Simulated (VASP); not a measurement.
Data:

```yaml
crystal:
  lattice:
    - [0.00000, 2.77522, 2.73421]
    - [2.77522, 0.00000, 2.73421]
    - [2.77522, 2.77522, 0.00000]
  atoms:
    - { symbol: Si, position: [0.00000, 0.00000, 0.00000] }
    - { symbol: Si, position: [0.25000, 0.25000, 0.25000] }
```

Calculation: PBE GGA, VASP's PBE PAW potentials (set 64) (plane waves; VASP). Settings: 480 eV cut-off, 8×8×8 Γ-centred mesh, Gaussian smearing of 0.050 eV, potentials Si.

**Question.** Give the stress tensor in GPa (positive for a compressed cell).

**Answer.** 
```
-2.95   0.00   0.00
 0.00  -2.95   0.00
 0.00   0.00  -1.55
```
The pressure is its mean diagonal, -2.48 GPa.

The compound is Si in the diamond structure. This cell was strained or had an atom moved on purpose.
